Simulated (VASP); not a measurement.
Write the native input for VASP 6.6.1 that does the following.

```yaml
Task: single point
Functional: PBE
Potentials_or_basis: VASP PAW PBE potentials, release 64 (B, N, Al)
Cutoff: 520 eV
k_mesh: 2 × 2 × 1
Occupations: gaussian, width 0.05 eV
Spin: collinear spin, typed start
Starting_moments: "[0.0, 0.0, 0.0, 0.0, 0.0, 0.0, 0.0, 0.0, 0.0, 0.0, 0.0, 0.0, 0.0, 0.0, 0.0, 0.0, 0.0, 0.0, 0.2] μB"
Dipole_correction: no
Further_INCAR_settings: LREAL = Auto; ALGO = Normal; EDIFF = 1e-06; NBANDS = 56
```

The structure of AlB9N9 lies in POSCAR:

```
AlB9N9
1.0
    7.5300000000      0.0000000000      0.0000000000
   -3.7650000000      6.5211710000      0.0000000000
    0.0000000000      0.0000000000     11.0000000000
B N Al
9 9 1
Direct
    0.0059213468      0.0118349910      0.0913168182
    0.0060078583      0.3435838441      0.0846603636
    0.0069081832      0.6759730729      0.0915792727
    0.3399516218      0.0100437483      0.0866897273
    0.3395279464      0.3438718292      0.0883206364
    0.3396132057      0.6766675801      0.0854630909
    0.6729138529      0.0104662184      0.0845079091
    0.6730440826      0.3434594799      0.0867551818
    0.6717898651      0.6764519747      0.0902044545
    0.2285711604      0.1213056673      0.0899803636
    0.2284284454      0.4545323225      0.0864232727
    0.2290696101      0.7879376265      0.0849280909
    0.5616946514      0.1213619456      0.0847448182
    0.5617942181      0.4547390338      0.0888472727
    0.5619961043      0.7880208938      0.0864279091
    0.8946733148      0.1217997504      0.0829822727
    0.8948417638      0.4543177905      0.0860665455
    0.8953716697      0.7881616661      0.0956255455
   -0.0025737070      0.8665928251      0.3390220000
```

The cell was built by a generator and needn't be a form met in nature.

The input as run:

INCAR

```
SYSTEM = AlB9N9
  PREC = Accurate
  ENCUT = 520
  EDIFF = 1E-6
  ISMEAR = 0
  SIGMA = 0.05
  LREAL = Auto
  LASPH = .True.
  NELM = 150
  ALGO = Normal
  ISIF = 2
  LWAVE = .False.
  LCHARG = .False.
  ISPIN = 2
  MAGMOM = 0 0 0 0 0 0 0 0 0 0 0 0 0 0 0 0 0 0 0.2
  LORBIT = 11
  GGA = PE
  NBANDS = 56
```

KPOINTS

```
regular mesh
0
Gamma
  2 2 1
  0 0 0
```

Potentials or basis: VASP PAW PBE potentials, release 64 (B, N, Al).

Command:

```sh
$ cat potpaw_PBE.64/B/POTCAR potpaw_PBE.64/N/POTCAR potpaw_PBE.64/Al/POTCAR > POTCAR
$ mpirun -np 1 vasp_std > vasp.out
```

Results of the run:

| Quantity | Value |
| --- | --- |
| Largest force | 0.053 eV/Å |
| Band gap on the k mesh | 0.17 eV, indirect (least direct gap 0.21 eV) |
| Net moment | 1.00 μB per cell |
| Site moments | B +0.01, +0.00, -0.00; N +0.01, +0.00, -0.00; Al +0.12 μB |
| Valence electrons inside the program's atomic spheres | B 2.15, 2.16; N 4.01, 4.02, 3.99; Al 0.76 |

Caveat: the k mesh is coarse (spacing up to 0.48 Å⁻¹), so the values aren't converged.

It took 5.1 min on 1 thread of Intel(R) Xeon(R) 6975P-C (Granite Rapids), with other jobs on the host, peak memory 0.81 GiB.
